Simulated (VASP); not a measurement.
A convergence study with VASP on KI (rock salt): a few settings are varied, all else stays as given below, so the limit is that of these other settings. The cell's lengths are 1 % over those of the tabulated start and one atom is moved, so it is off equilibrium.

```yaml
crystal:
  lattice:
    - [0.00000, 3.57035, 3.57035]
    - [3.57035, 0.00000, 3.57035]
    - [3.57035, 3.57035, 0.00000]
  atoms:
    - { symbol: K, position: [0.00000, 0.00000, 0.00000] }
    - { symbol: I, position: [0.49151, 0.50849, 0.50849] }
```

The numbers are results of PBE GGA, VASP's PBE PAW potentials (set 64) (plane waves; VASP), not measurements. The last row used: ADDGRID = .TRUE., 500 eV cut-off, 7×7×7 Γ-centred mesh, Gaussian smearing of 0.050 eV, potentials K_sv I.

Unless said otherwise, spin-orbit coupling is left out, though it shifts the bands of the heavy elements here. Gaps are read on the run's mesh, which can miss a band edge.

```csv
setting,E (eV/atom),pressure (GPa),gap on the mesh (eV),plane waves
"ADDGRID = unset, ENCUT = 200, PREC = Low",-2.7879,-0.38,3.930,598
"ADDGRID = unset, ENCUT = 200, PREC = Normal",-2.7878,-0.39,3.929,598
"ADDGRID = .TRUE., ENCUT = 200, PREC = Normal",-2.7878,-0.39,3.929,598
"ADDGRID = .TRUE., ENCUT = 200, PREC = Accurate",-2.7880,-0.39,3.929,598
"ADDGRID = unset, ENCUT = 300, PREC = Low",-2.7810,0.13,3.893,1086
"ADDGRID = unset, ENCUT = 300, PREC = Normal",-2.7808,0.12,3.893,1086
"ADDGRID = .TRUE., ENCUT = 300, PREC = Normal",-2.7808,0.12,3.893,1086
"ADDGRID = .TRUE., ENCUT = 300, PREC = Accurate",-2.7808,0.12,3.893,1086
"ADDGRID = unset, ENCUT = 400, PREC = Low",-2.7812,0.24,3.892,1673
"ADDGRID = unset, ENCUT = 400, PREC = Normal",-2.7810,0.23,3.892,1673
"ADDGRID = .TRUE., ENCUT = 400, PREC = Normal",-2.7810,0.23,3.892,1673
"ADDGRID = .TRUE., ENCUT = 400, PREC = Accurate",-2.7810,0.23,3.892,1673
"ADDGRID = unset, ENCUT = 500, PREC = Low",-2.7812,0.24,3.891,2320
"ADDGRID = unset, ENCUT = 500, PREC = Normal",-2.7810,0.23,3.891,2320
"ADDGRID = .TRUE., ENCUT = 500, PREC = Normal",-2.7810,0.23,3.891,2320
"ADDGRID = .TRUE., ENCUT = 500, PREC = Accurate",-2.7810,0.23,3.891,2320
```

Left out are rungs that failed or repeat a setting and relaxations that didn't move; long series are thinned to 24 rows.

The compound is KI in the rock salt structure. The cell was not relaxed at this level, it is distorted from the ideal structure.
